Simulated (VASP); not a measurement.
# Hf3As (Pm-3m) in VASP: relaxation of cell and atoms with r2SCAN

Aim: the relaxation of cell and atoms of Hf3As with r2SCAN.

Everything below comes from runs of VASP 6.6.1. Logs are shortened: lines on timing, memory, paths and dates and some standing lists are left out, and cuts for length are marked.

### Step 1. The cell of the first run

It takes space group Pm-3m (No. 221, cubic). The conventional cell has a = 4.267 Å, b = 4.267 Å, c = 4.267 Å, α = 90.00°, β = 90.00°, γ = 90.00°. Hf (site symmetry 4/mmm) has 8 Hf at 3.02 Å and 4 As at 3.02 Å within 4.0 Å. As (site symmetry m-3m) has 12 Hf at 3.02 Å within 4.0 Å.

### Step 2. Relaxation of cell and atoms, r2SCAN

File POSCAR:

```
Hf3As
1.0
    4.2670254463      0.0000000000      0.0000000000
    0.0000000000      4.2670254463      0.0000000000
    0.0000000000      0.0000000000      4.2670254463
Hf As
3 1
Direct
    0.0000000000      0.5000000000      0.5000000000
    0.5000000000      0.0000000000      0.5000000000
    0.5000000000      0.5000000000      0.0000000000
    0.0000000000      0.0000000000      0.0000000000
```

File INCAR.step1:

```
SYSTEM = Hf3As
PREC = Accurate
ENCUT = 600
ISMEAR = 0
SIGMA = 0.1
LREAL = .FALSE.
LASPH = .TRUE.
NELM = 80
GGA = PE
ALGO = Normal
EDIFF = 1E-4
LWAVE = .TRUE.
LCHARG = .FALSE.
```

File INCAR.step2:

```
SYSTEM = Hf3As
PREC = Accurate
ENCUT = 600
EDIFF = 1E-7
ISMEAR = 0
SIGMA = 0.1
LREAL = .FALSE.
LASPH = .TRUE.
NELM = 80
ALGO = Normal
ISIF = 3
LWAVE = .FALSE.
LCHARG = .FALSE.
METAGGA = R2SCAN
LMIXTAU = .TRUE.
IBRION = 2
NSW = 100
EDIFFG = -0.01
ISTART = 1
```

File KPOINTS:

```
regular mesh
0
G
  12 12 12
  0 0 0
```

Potentials or basis: VASP PAW PBE potentials, release 64 (Hf_pv, As).

Run with:

```
$ cat potpaw_PBE.64/Hf_pv/POTCAR potpaw_PBE.64/As/POTCAR > POTCAR
$ cp INCAR.step1 INCAR
$ mpirun -np 1 vasp_std > vasp.out
$ cp INCAR.step2 INCAR
$ mpirun -np 1 vasp_std > vasp.out
```

OUTCAR:

```text
SYSTEM = Hf3As
   PREC = Accurate
   ENCUT = 600
   EDIFF = 1E-7
   ISMEAR = 0
   LREAL = .FALSE.
   LASPH = .TRUE.
   NELM = 80
   ISIF = 3
   METAGGA = R2SCAN
   IBRION = 2
   NSW = 100
   EDIFFG = -0.01
   ISTART = 1

 ion  position               nearest neighbor table
   1  0.000  0.500  0.500-   2 3.02   3 3.02   4 3.02   3 3.02   4 3.02   2 3.02   4 3.02   4 3.02
                             2 3.02   3 3.02   3 3.02   2 3.02
   2  0.500  0.000  0.500-   1 3.02   3 3.02   4 3.02   3 3.02   4 3.02   1 3.02   3 3.02   3 3.02
                             1 3.02   4 3.02   4 3.02   1 3.02
   3  0.500  0.500  0.000-   1 3.02   2 3.02   4 3.02   1 3.02   2 3.02   2 3.02   4 3.02   2 3.02
                             1 3.02   4 3.02   1 3.02   4 3.02
   4  0.000  0.000  0.000-   1 3.02   2 3.02   3 3.02   1 3.02   2 3.02   1 3.02   3 3.02   1 3.02
                             2 3.02   3 3.02   2 3.02   3 3.02

  LATTYP: Found a simple cubic cell.
 ALAT       =     4.2670254463

  Lattice vectors:

 A1 = (   4.2670254463,   0.0000000000,   0.0000000000)
 A2 = (   0.0000000000,   4.2670254463,   0.0000000000)
 A3 = (   0.0000000000,   0.0000000000,   4.2670254463)

Analysis of symmetry for initial positions (statically):
=====================================================================
 Subroutine PRICEL returns:
 Original cell was already a primitive cell.

 Routine SETGRP: Setting up the symmetry group for a
 simple cubic supercell.

 Subroutine GETGRP returns: Found 48 space group operations
 (whereof 48 operations were pure point group operations)
 out of a pool of 48 trial point group operations.

The static configuration has the point symmetry O_h .

Analysis of symmetry for dynamics (positions and initial velocities):
=====================================================================
 Subroutine PRICEL returns:
 Original cell was already a primitive cell.

 Routine SETGRP: Setting up the symmetry group for a
 simple cubic supercell.

 Subroutine GETGRP returns: Found 48 space group operations
 (whereof 48 operations were pure point group operations)
 out of a pool of 48 trial point group operations.

The dynamic configuration has the point symmetry O_h .

 Subroutine INISYM returns: Found 48 space group operations
 (whereof 48 operations are pure point group operations),
 and found     1 'primitive' translations

----------------------------------------------------------------------------------------

                                     Primitive cell

  volume of cell :      77.6919

  direct lattice vectors                    reciprocal lattice vectors
     4.267025446  0.000000000  0.000000000     0.234355293  0.000000000  0.000000000
     0.000000000  4.267025446  0.000000000     0.000000000  0.234355293  0.000000000
     0.000000000  0.000000000  4.267025446     0.000000000  0.000000000  0.234355293

  length of vectors
     4.267025446  4.267025446  4.267025446     0.234355293  0.234355293  0.234355293

  position of ions in fractional coordinates (direct lattice)
     0.000000000  0.500000000  0.500000000
     0.500000000  0.000000000  0.500000000
     0.500000000  0.500000000  0.000000000
     0.000000000  0.000000000  0.000000000

  ion indices of the primitive-cell ions
   primitive index   ion index
                 1           1
                 2           2
                 3           3
                 4           4

----------------------------------------------------------------------------------------

 KPOINTS: regular mesh

Automatic generation of k-mesh.
 Grid dimensions read from file:
 generate k-points for:   12   12   12

 Generating k-lattice:

  Cartesian coordinates                     Fractional coordinates (reciprocal lattice)
     0.019529608  0.000000000  0.000000000     0.083333333  0.000000000  0.000000000
     0.000000000  0.019529608  0.000000000     0.000000000  0.083333333  0.000000000
     0.000000000  0.000000000  0.019529608     0.000000000  0.000000000  0.083333333

  Length of vectors
     0.019529608  0.019529608  0.019529608

  Shift w.r.t. Gamma in fractional coordinates (k-lattice)
     0.000000000  0.000000000  0.000000000

 Subroutine IBZKPT returns following result:
 ===========================================

 Found     84 irreducible k-points:

 Following reciprocal coordinates:
            Coordinates               Weight
  0.000000  0.000000  0.000000      1.000000
  0.083333  0.000000  0.000000      6.000000
  0.166667  0.000000  0.000000      6.000000
  0.250000  0.000000  0.000000      6.000000
  0.333333  0.000000  0.000000      6.000000
  0.416667  0.000000  0.000000      6.000000
[... 16 lines left out ...]
  0.333333  0.333333  0.000000     12.000000
  0.416667  0.333333  0.000000     24.000000
 [... further k-points ...]
   k-points           NKPTS =     84   k-points in BZ     NKDIM =     84   number of bands    NBANDS=     21
   number of dos      NEDOS =    301   number of ions     NIONS =      4
   total plane-waves  NPLWV =  46656
   dimension x,y,z NGX =    36 NGY =   36 NGZ =   36
   dimension x,y,z NGXF=    72 NGYF=   72 NGZF=   72
   ions per type =               3   1
   NGX,Y,Z   is equivalent  to a cutoff of  14.03, 14.03, 14.03 a.u.
   NGXF,Y,Z  is equivalent  to a cutoff of  28.05, 28.05, 28.05 a.u.
 SYSTEM =  Hf3As
   PREC   = accura    normal or accurate (medium, high low for compatibility)
   ISTART =      1    job   : 0-new  1-cont  2-samecut
   ICHARG =      0    charge: 1-file 2-atom 10-const
   ISPIN  =      1    spin polarized calculation?
   LNONCOLLINEAR =      F non collinear calculations
   LSORBIT =      F    spin-orbit coupling
   LASPH  =      T    aspherical Exc in radial PAW
   ENCUT  =  600.0 eV  44.10 Ry    6.64 a.u.   8.52  8.52  8.52*2*pi/ulx,y,z
   NELM   =     80;   NELMIN=  2; NELMDL=  0     # of ELM steps
   EDIFF  = 0.1E-06   stopping-criterion for ELM
   LREAL  =      F    real-space projection
   EDIFFG = -.1E-01   stopping-criterion for IOM
   NSW    =    100    number of steps for IOM
   IBRION =      2    ionic relax: 0-MD 1-quasi-New 2-CG
   NFREE  =      1    steps in history (QN), initial steepest desc. (CG)
   ISIF   =      3    stress and relaxation
   ISYM   =      2    0-nonsym 1-usesym 2-fastsym
   POTIM  = 0.5000    time-step for ionic-motion
   TEBEG  =    0.0;   TEEND  =   0.0 temperature during run
   PSTRESS=    0.0 pullay stress
   NELECT =      35.0000    total number of electrons
   NUPDOWN=      -1.0000    fix difference up-down
   EMIN   =  10.00;   EMAX   =-10.00  energy-range for DOS
   EFERMI =   0.00;   METHOD = LEGACY
   ISMEAR =     0;   SIGMA  =   0.10  broadening in eV -4-tet -1-fermi 0-gaus
   EFERMI_NEDOS =   21; number of points for ismear=-14 and -15
   IALGO  =     38    algorithm
   IMIX   =      4    mixing-type and parameters
     AMIX     =   0.40;   BMIX     =  1.00
     AMIX_MAG =   1.60;   BMIX_MAG =  1.00
  volume/ion in A,a.u.               =      19.42       131.07
  Fermi-wavevector in a.u.,A,eV,Ry     =   1.254986  2.371580 21.429044  1.574990
  Thomas-Fermi vector in A             =   2.388765
   LORBIT       =      0    0 simple, 1 ext, 2 COOP (PROOUT), +10 PAW based schemes
   METAGGA = R2SCAN    functional components
   LHFCALC =     F    Hartree Fock is set to
   AEXX    =    0.0000 exact exchange contribution
   IVDW    =     0    specifies the selected vdW correction
   LEPSILON=     F    determine dielectric tensor
   LRPA    =     F    only Hartree local field effects (RPA)
 conjugate gradient relaxation of ions
 non-spin polarized calculation
 Gauss-broadening in eV      SIGMA  =   0.10
  energy-cutoff  :      600.00
  volume of cell :       77.69
 maximum number of plane-waves:      2624
 NGX is ok and might be reduce to    36
   NGX = 17   NGY = 17   NGZ = 17

--------------------------------------- Ionic step        1  -------------------------------------------

 number of electron      34.9999995 magnetization

 Free energy of the ion-electron system (eV)
  ---------------------------------------------------
  ext. energy  EPLUGINS =         0.00000000
  ---------------------------------------------------
  free energy    TOTEN  =      -151.32061699 eV

  energy without entropy =     -151.29886558  energy(sigma->0) =     -151.30974128

------------------------ aborting loop because EDIFF is reached ----------------------------------------

  FORCE on cell =-STRESS in cart. coord.  units (eV):
  Direction    XX          YY          ZZ          XY          YZ          ZX
  --------------------------------------------------------------------------------------
  -------------------------------------------------------------------------------------
  Total        0.0843648      0.0843648      0.0843648     -0.0000000      0.0000000      0.0000000
  in kB        1.7397878      1.7397878      1.7397878     -0.0000000      0.0000000      0.0000000
  external PRESSURE =       1.7397878 kB  Pullay stress =       0.0000000 kB
[... 61 lines left out ...]
  energy  without entropy=     -151.2987894885  energy(sigma->0) =     -151.30969374

--------------------------------------- Ionic step        3  -------------------------------------------

 number of electron      34.9999995 magnetization

 Free energy of the ion-electron system (eV)
  ---------------------------------------------------
  ext. energy  EPLUGINS =         0.00000000
  ---------------------------------------------------
  free energy    TOTEN  =      -151.32067630 eV

  energy without entropy =     -151.29889712  energy(sigma->0) =     -151.30978671

 E-fermi :   6.1781     XC(G=0): -12.4780

 val. band max:        6.1729803975   @ k =   0.5000   0.4167   0.2500
 cond. band min:       6.1877601188   @ k =   0.4167   0.2500   0.0833
 fundamental gap:      0.0147797213
 Fermi energy:         6.1781174514

 k-point     1 :       0.0000    0.0000    0.0000
  band No.  band energies     occupation
      1     -25.8913      2.00000
      2     -25.8913      2.00000
      3     -25.8913      2.00000
      4     -25.4437      2.00000
      5     -25.4437      2.00000
      6     -25.4437      2.00000
[... 550 lines left out ...]
      5     -25.5188      2.00000
      6     -25.4477      2.00000
[... 13 lines left out ...]
     20       7.3344      0.00000
     21       7.9893      0.00000

 [... further k-points ...]

------------------------ aborting loop because EDIFF is reached ----------------------------------------

  FORCE on cell =-STRESS in cart. coord.  units (eV):
  Direction    XX          YY          ZZ          XY          YZ          ZX
  --------------------------------------------------------------------------------------
  -------------------------------------------------------------------------------------
  Total        0.0012793      0.0012793      0.0012793      0.0000000     -0.0000000      0.0000000
  in kB        0.0263454      0.0263454      0.0263454      0.0000000     -0.0000000      0.0000000
  external PRESSURE =       0.0263454 kB  Pullay stress =       0.0000000 kB
[... 19 lines left out ...]
  FREE ENERGIE OF THE ION-ELECTRON SYSTEM (eV)
  ---------------------------------------------------
  free  energy   TOTEN  =      -151.3206762978 eV

  energy  without entropy=     -151.2988971181  energy(sigma->0) =     -151.30978671

 reached required accuracy - stopping structural energy minimisation
```

Run time: 25 min. Hardware: 1 thread of Oxide Virtual Turin-like, shared host; peak memory 0.32 GiB.

Results:

* Free energy: -151.3207 eV
* Relaxed volume: 19.45 Å³/atom
* Relaxed cell: a = 4.269 Å, b = 4.269 Å, c = 4.269 Å, α = 90.00°, β = 90.00°, γ = 90.00°
* Space group after relaxing (to 0.1 Å): Pm-3m (No. 221)
* Energy gained by relaxing: 0.0 meV/atom
* Ionic steps: 3
* Pressure after relaxing: 0.0 GPa
* Band gap on the k mesh: zero (an odd number of electrons rules out a gap without spin polarisation)

Final structure:
```yaml
crystal:
  lattice:
    - [4.26904, 0.00000, 0.00000]
    - [0.00000, 4.26904, 0.00000]
    - [0.00000, 0.00000, 4.26904]
  atoms:
    - { symbol: Hf, position: [0.00000, 0.50000, 0.50000] }
    - { symbol: Hf, position: [0.50000, 0.00000, 0.50000] }
    - { symbol: Hf, position: [0.50000, 0.50000, 0.00000] }
    - { symbol: As, position: [0.00000, 0.00000, 0.00000] }
```

Levels at points of the mesh, in eV from the Fermi level:
```tsv
k point	band 15	band 16	band 17	band 18	band 19	band 20
(0.00, 0.00, 0.00)	-2.68	-2.68	-2.07	-2.07	-2.07	0.74
(0.50, 0.00, 0.00)	-1.30	-0.98	0.28	0.48	0.48	0.87
(0.50, 0.50, 0.00)	-0.85	-0.85	-0.64	0.66	0.66	1.42
(0.50, 0.50, 0.50)	-3.57	-3.57	0.99	0.99	0.99	1.02
```

Caveat: the PAW data sets were made with another functional, which shifts forces and pressure a little; spin-orbit coupling is left out, which moves the levels of the heavy elements.
